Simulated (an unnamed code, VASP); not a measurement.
# Hf16Sb (Hf(0001)-c(4x2)-Sb, hcp site) in two plane-wave programs, part 3 of 3

One calculation is typed for both programs; each brings its own data sets. How far apart do they land? Of the first pair: The structure shown is the start of the unnamed-code relaxation below; VASP solves that cell, so the two are compared at the walk's first step.

VASP 6.6.1 and the unnamed code.

So far. Step 5 (unnamed code: relaxation, PBE with D3(BJ)): This is the run of step 2 again, met here at its other cell.

**6. VASP: single point, PBE with D3(BJ), relaxed atoms in a fixed cell, pair 2**

Level of this step: PBE with D3(BJ); plane waves and PAW (Hf_pv, Sb) (VASP).

The same cell, functional, mesh and smearing now go to VASP, with its own data sets.

INCAR

```
SYSTEM = Hf16Sb
PREC = Accurate
ENCUT = 400
EDIFF = 1E-06
NELM = 120
ISMEAR = -1
SIGMA = 0.1
LREAL = .FALSE.
ALGO = Normal
GGA = PE
IVDW = 12
NBANDS = 102
LASPH = .TRUE.
LORBIT = 11
LWAVE = .FALSE.
LCHARG = .FALSE.
ISIF = 2
LDIPOL = .TRUE.
IDIPOL = 3
DIPOL = 0.5 0.5 0.464
LVHAR = .TRUE.
GGA_COMPAT = .FALSE.
NELMDL = -8
KPAR = 4
```

POSCAR

```
Hf16Sb
1.0
    6.4000000000      0.0000000000      0.0000000000
    0.0000000000      5.5425625842      0.0000000000
    0.0000000000      0.0000000000     27.2090637575
Hf Sb
16 1
Direct
    0.0000000000      0.3333333300      0.3123959014
    0.2500000000      0.8333333300      0.3123959014
    0.5000000000      0.3333333300      0.3123959014
    0.7500000000      0.8333333300      0.3123959014
    0.0000000000      0.0000000000      0.4054237256
    0.2500000000      0.5000000000      0.4054237256
    0.5000000000      0.0000000000      0.4054237256
    0.7500000000      0.5000000000      0.4054237256
    0.0000000000      0.3260033407      0.5006135225
    0.2448155933      0.8352858964      0.5000977573
    0.5000000000      0.3384886436      0.4991134816
    0.7551844067      0.8352858964      0.5000977573
    0.0000000000      0.9967914561      0.5898606476
    0.2522608981      0.5001054775      0.5884729578
    0.5000000000      0.9996169721      0.5871148847
    0.7477391019      0.5001054775      0.5884729578
    0.5000000000      0.3222850808      0.6708001562
```

KPOINTS

```
Automatic mesh
0
Gamma
5 5 1
0 0 0
```

PAW data sets: Hf_pv and Sb (PBE family, release 64).

Started as:

```console
$ mpirun -np 4 vasp_std
```

The log of the run:

```text
[banner, memory and clock lines left out]
running    4 mpi-ranks, on    1 nodes
[...]
[... a notice as in an earlier step ...]

 LDA part: xc-table for (Slater+PW92), standard interpolation
 POSCAR, INCAR and KPOINTS ok, starting setup
[...]
entering main loop
       N       E                     dE             d eps       ncg     rms          rms(c)
DAV:   1     0.700749314264E+03    0.70075E+03   -0.79534E+04  2452   0.110E+03
DAV:   2    -0.104716896952E+03   -0.80547E+03   -0.78113E+03  2176   0.292E+02
DAV:   3    -0.164239103279E+03   -0.59522E+02   -0.57090E+02  2264   0.572E+01
DAV:   4    -0.168559927573E+03   -0.43208E+01   -0.41478E+01  2632   0.130E+01
[...]
DAV:  76    -0.156920536587E+03   -0.28088E-05   -0.10728E-06  1312   0.325E-03    0.304E-02
DAV:  77    -0.156920538050E+03   -0.14623E-05   -0.13161E-06  1328   0.458E-03    0.199E-02
DAV:  78    -0.156920538293E+03   -0.24301E-06   -0.57133E-07  1104   0.270E-03
   1 F= -.16262548E+03 E0= -.16228384E+03  d E =-.683266E+00
```

From OUTCAR (step 6):

```text
 Edisp (eV)   -5.70494

  Total     -11.65996   -11.51702    -8.36114     0.00000     0.05465     0.00000
  in kB     -19.35546   -19.11817   -13.87944     0.00000     0.09073     0.00000
  external pressure =      -17.45 kB  Pullay stress =        0.00 kB

 POSITION                                       TOTAL-FORCE (eV/Angst)
 -----------------------------------------------------------------------------------
      0.00000      1.84752      8.50000         0.000000      0.034481      0.733106
      1.60000      4.61880      8.50000         0.016179     -0.014568      0.731981
      3.20000      1.84752      8.50000         0.000000     -0.026655      0.767544
      4.80000      4.61880      8.50000        -0.016179     -0.014568      0.731981
      0.00000      0.00000     11.03120         0.000000     -0.008550     -0.723182
      1.60000      2.77128     11.03120        -0.087051      0.043609     -0.748997
      3.20000      0.00000     11.03120         0.000000     -0.055645     -0.656315
      4.80000      2.77128     11.03120         0.087051      0.043609     -0.748997
      0.00000      1.80689     13.62123         0.000000     -0.002983      0.015434
      1.56682      4.62962     13.60719        -0.008326      0.003145      0.018084
      3.20000      1.87609     13.58041         0.000000     -0.006815      0.019552
      4.83318      4.62962     13.60719         0.008326      0.003145      0.018084
      0.00000      5.52478     16.04956         0.000000     -0.005071     -0.047926
      1.61447      2.77187     16.01180         0.007860      0.000609     -0.035757
[...]
-----------------------------------------------------------------------------------
    total drift:                                0.000000     -0.000346     -0.001267

  FREE ENERGIE OF THE ION-ELECTRON SYSTEM (eV)
  ---------------------------------------------------
  free  energy   TOTEN  =      -162.6254764971 eV

  energy  without entropy=     -161.9422101673  energy(sigma->0) =     -162.28384333

[... 2 parts as in an earlier step ...]

[... 1 further part left out ...]
[key lines of the parts left out:]
E-fermi :  -0.5757
```

**7. Differences**

What differs besides the data sets and the points named for the pairs above, as far as they apply: the data sets hold 431 valence electrons in the unnamed code (on its default PAW (the set named soft_2) files) and 165 in VASP. Total energies have different zeros and are not compared.

Both answers:

```csv
quantity,unnamed code,VASP,difference
"work function, lower of the two faces (eV)",4.37,4.37,0.00
"work function, higher of the two faces (eV)",4.67,4.67,0.00
```

Forces on 8 of the 17 atoms, those with the largest forces and the largest differences (eV/Å; atoms numbered as in POSCAR):

```csv
atom,"unnamed code x, y, z","VASP x, y, z"
Hf1,"0.000, 0.034, 0.697","0.000, 0.034, 0.733"
Hf2,"0.016, -0.014, 0.696","0.016, -0.015, 0.732"
Hf3,"0.000, -0.026, 0.730","0.000, -0.027, 0.768"
Hf4,"-0.016, -0.014, 0.696","-0.016, -0.015, 0.732"
Hf5,"0.000, -0.008, -0.712","0.000, -0.009, -0.723"
Hf6,"-0.088, 0.043, -0.734","-0.087, 0.044, -0.749"
Hf8,"0.088, 0.043, -0.734","0.087, 0.044, -0.749"
Hf13,"0.000, -0.005, 0.001","0.000, -0.005, -0.048"
```

The forces differ by 16 meV/Å r.m.s., which is 5.6 % of the r.m.s. force of 0.291 eV/Å (both taken over all components). Where the cell holds vacuum, a pressure given here is an average over it and none of the material.

**8. Further runs**

Further runs change the set-up of one program: the unnamed code's method, potentials or start, or VASP's data sets, cutoff or form of LDA. The table gives the unnamed code less VASP for each quantity, since a change that brings one quantity closer may part another.

```csv
run,r.m.s. force difference (meV/Å),"work function, lower of the two faces (eV)","work function, higher of the two faces (eV)"
as above,16,0.0014,0.0023
VASP with the data sets Hf_sv and Sb_sv_GW and a cutoff of 520 eV,12,6.2e-4,-0.0035
```

**9. Results**

| Item | Value |
| --- | --- |
| r.m.s. force difference (single point, PBE with D3(BJ), start cell, pair 1) | 2.9 % of the r.m.s. force |
| r.m.s. force difference (single point, PBE with D3(BJ), relaxed atoms in a fixed cell, pair 2) | 5.6 % of the r.m.s. force |

What this shows: The r.m.s. force difference is 5.6 % of the r.m.s. force (single point, PBE with D3(BJ), relaxed atoms in a fixed cell, pair 2), beyond the 3 % picked in this series as the mark of a large difference. The data sets hold unlike numbers of valence electrons (431 in the unnamed code and 165 in VASP), so part of the differences may come from the potentials. Single point, PBE with D3(BJ), relaxed atoms in a fixed cell, pair 2, VASP with the data sets Hf_sv and Sb_sv_GW and a cutoff of 520 eV: the difference in work function, lower of the two faces goes from 0.0014 to 6.2e-4 eV; the difference in work function, higher of the two faces goes from 0.0023 to -0.0035 eV. Such differences can come from data sets, numerical settings and the points named under the comparisons, not from the functional's error against experiment.

[Lines on the potential files, build, host, timing and source positions are cut from VASP's logs without a mark.]

[Logs are printed without paths, hosts, clocks, repeated set-up lines and the standing remarks that a program may print on its own settings, such as how far it seeks lower states.]

[Hosts, paths, dates, database ids (printed as entryN), source tags and the programs' standing remarks are cut or masked in the printed files.]

[VASP runs that did not converge can be left out without a line of their own.]
